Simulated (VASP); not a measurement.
OSZICAR of a VASP run on MoSe2 (2H layered):

**OSZICAR**
```
       N       E                     dE             d eps       ncg     rms          rms(c)
DAV:   1     0.357988871935E+03    0.35799E+03   -0.20487E+04  9272   0.433E+02
DAV:   2    -0.114782134666E+03   -0.47277E+03   -0.45107E+03 10335   0.172E+02
DAV:   3    -0.131382972081E+03   -0.16601E+02   -0.16382E+02 10544   0.327E+01
DAV:   4    -0.131470485333E+03   -0.87513E-01   -0.87493E-01 10384   0.239E+00
DAV:   5    -0.131471140620E+03   -0.65529E-03   -0.65527E-03 10283   0.186E-01    0.288E+01
DAV:   6    -0.122924814441E+03    0.85463E+01   -0.49125E+00  9776   0.974E+00    0.713E+00
DAV:   7    -0.118876155164E+03    0.40487E+01   -0.17042E+00  9801   0.444E+00    0.585E+00
DAV:   8    -0.116670999797E+03    0.22052E+01   -0.34966E-01  9571   0.267E+00    0.187E+00
DAV:   9    -0.116322230976E+03    0.34877E+00   -0.11960E-01  9515   0.102E+00    0.793E-01
DAV:  10    -0.114631023654E+03    0.16912E+01   -0.20244E-01  9222   0.142E+00    0.315E-01
DAV:  11    -0.113981149214E+03    0.64987E+00   -0.36007E-02  9546   0.532E-01    0.227E-01
DAV:  12    -0.113733986312E+03    0.24716E+00   -0.78985E-02  9642   0.854E-01    0.191E-01
DAV:  13    -0.113573221102E+03    0.16077E+00   -0.20780E-02 10029   0.386E-01    0.164E-01
DAV:  14    -0.113487869459E+03    0.85352E-01   -0.11456E-02 10178   0.341E-01    0.274E-01
DAV:  15    -0.113867320486E+03   -0.37945E+00   -0.13772E-01  9216   0.848E-01    0.185E-01
DAV:  16    -0.113886633379E+03   -0.19313E-01   -0.74078E-03 10603   0.227E-01    0.167E-01
DAV:  17    -0.113877698709E+03    0.89347E-02   -0.63604E-03  9677   0.235E-01    0.169E-01
DAV:  18    -0.113880016350E+03   -0.23176E-02   -0.38786E-04  9877   0.605E-02    0.161E-01
DAV:  19    -0.113890016674E+03   -0.10000E-01   -0.30279E-03  9318   0.189E-01    0.909E-02
DAV:  20    -0.113890018359E+03   -0.16852E-05   -0.25185E-04 10433   0.492E-02    0.739E-02
DAV:  21    -0.113889966972E+03    0.51387E-04   -0.65569E-05 10171   0.246E-02    0.598E-02
DAV:  22    -0.113889805419E+03    0.16155E-03   -0.76042E-05 10232   0.323E-02    0.353E-02
DAV:  23    -0.113889881517E+03   -0.76098E-04   -0.37195E-05  9728   0.205E-02    0.220E-02
DAV:  24    -0.113889947787E+03   -0.66271E-04   -0.29747E-05  9597   0.166E-02    0.182E-02
DAV:  25    -0.113889967168E+03   -0.19381E-04   -0.10071E-05 10395   0.112E-02    0.789E-03
DAV:  26    -0.113889976386E+03   -0.92177E-05   -0.86364E-06  9660   0.835E-03    0.446E-03
DAV:  27    -0.113889977309E+03   -0.92302E-06   -0.51006E-07  9246   0.233E-03    0.450E-03
DAV:  28    -0.113889973959E+03    0.33493E-05   -0.32167E-06  9551   0.512E-03    0.181E-03
DAV:  29    -0.113889978735E+03   -0.47754E-05   -0.14326E-06  9069   0.339E-03    0.101E-03
DAV:  30    -0.113889978506E+03    0.22904E-06   -0.22026E-08  8139   0.496E-04    0.910E-04
DAV:  31    -0.113889978359E+03    0.14677E-06   -0.17059E-08  8024   0.381E-04    0.512E-04
DAV:  32    -0.113889978483E+03   -0.12398E-06   -0.21960E-08  7869   0.456E-04    0.286E-04
DAV:  33    -0.113889978485E+03   -0.24656E-08   -0.25142E-09  5084   0.168E-04
   1 F= -.11388998E+03 E0= -.11388998E+03  d E =-.258739E-21
 imaginary and real dielectric function
```

**Question.** Which electronic solver shows in the log?

**Answer.** It is blocked Davidson (ALGO = Normal, or the opening steps of other solvers). The INCAR had ALGO = Normal.

**Question.** Can the final energy be trusted as converged?

**Answer.** Self-consistency was reached. It stopped with EDIFF = 1E-7, NELM = 100 (r2SCAN meta-GGA, plane waves, VASP's PBE PAW potentials (set 64)). The dielectric response may not be converged in the k-mesh; for small gaps it tends to come out too large.

The compound is MoSe2 in the 2H layered structure. It was relaxed first, which changed the volume by +6 %.
